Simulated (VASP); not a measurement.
OSZICAR of a VASP run on Na₂S (antifluorite):

File OSZICAR:
```
       N       E                     dE             d eps       ncg     rms          rms(c)
DAV:   1     0.126810675889E+03    0.12681E+03   -0.95658E+03   448   0.128E+03
DAV:   2    -0.332489588374E+01   -0.13014E+03   -0.12769E+03   502   0.324E+02
DAV:   3    -0.115672462146E+02   -0.82424E+01   -0.82210E+01   520   0.854E+01
DAV:   4    -0.117375492587E+02   -0.17030E+00   -0.16995E+00   568   0.122E+01
DAV:   5    -0.117402616637E+02   -0.27124E-02   -0.27124E-02   550   0.159E+00    0.370E+00
DAV:   6    -0.109873302016E+02    0.75293E+00   -0.16796E+00   526   0.715E+00    0.302E+00
DAV:   7    -0.109184448759E+02    0.68885E-01   -0.18839E-01   500   0.230E+00    0.181E+00
DAV:   8    -0.109090634232E+02    0.93815E-02   -0.11839E-02   496   0.114E+00    0.419E-01
DAV:   9    -0.109090423833E+02    0.21040E-04   -0.12304E-03   586   0.307E-01    0.192E-01
DAV:  10    -0.109092657290E+02   -0.22335E-03   -0.19844E-04   448   0.121E-01    0.699E-02
DAV:  11    -0.109092616642E+02    0.40648E-05   -0.21330E-05   576   0.624E-02    0.483E-03
DAV:  12    -0.109092635889E+02   -0.19248E-05   -0.50627E-06   448   0.180E-02    0.174E-02
DAV:  13    -0.109092633017E+02    0.28725E-06   -0.11956E-06   278   0.584E-03
   1 F= -.10909263E+02 E0= -.10909263E+02  d E =-.109093E+02
       N       E                     dE             d eps       ncg     rms          rms(c)
DAV:   1    -0.109132399789E+02   -0.39764E-02   -0.88234E-02   544   0.514E+00    0.391E-01
DAV:   2    -0.109105006902E+02    0.27393E-02   -0.44843E-03   538   0.765E-01    0.178E-01
DAV:   3    -0.109098321253E+02    0.66856E-03   -0.97921E-04   520   0.434E-01    0.774E-02
DAV:   4    -0.109097472504E+02    0.84875E-04   -0.43269E-05   570   0.562E-02    0.308E-02
DAV:   5    -0.109097365973E+02    0.10653E-04   -0.24194E-06   378   0.147E-02    0.116E-02
DAV:   6    -0.109097363750E+02    0.22235E-06   -0.24494E-07   224   0.844E-03
   2 F= -.10909736E+02 E0= -.10909736E+02  d E =-.473073E-03
```

**Question.** Which electronic solver shows in the log?

**Answer.** It is blocked Davidson (ALGO = Normal, or the opening steps of other solvers). The INCAR had ALGO = Normal.

**Question.** Can the final energy be trusted as converged?

**Answer.** Self-consistency was reached. It stopped with EDIFF = 1E-6, NELM = 100, NSW = 60 and EDIFFG = -0.02 after 2 ionic steps (LDA (Ceperley-Alder, Perdew-Zunger), plane waves, VASP's LDA PAW potentials (set 64)).

The compound is Na2S in the antifluorite structure. This run relaxes it. Symmetry was kept, so distortions that lower it aren't found. The start is the result of an earlier pass.
